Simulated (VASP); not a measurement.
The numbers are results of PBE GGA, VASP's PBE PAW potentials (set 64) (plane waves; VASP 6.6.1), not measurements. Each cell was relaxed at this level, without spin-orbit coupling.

Q: Which of these comes out without a gap?
(A) CsCl, Pm-3m (221)
(B) HgSe, F-43m (216)
(C) CaSe, Fm-3m (225)
(D) PtS2, P-3m1 (164)

A: B, HgSe, F-43m (216). The others have gaps of 1.39 eV (PtS2, P-3m1 (164)), 2.08 eV (CaSe, Fm-3m (225)), 4.99 eV (CsCl, Pm-3m (221)). PBE lacks dispersion forces, so the layers of PtS2 relaxed too far apart (c = 6.14 Å), which makes its gap larger than at the true layer spacing.
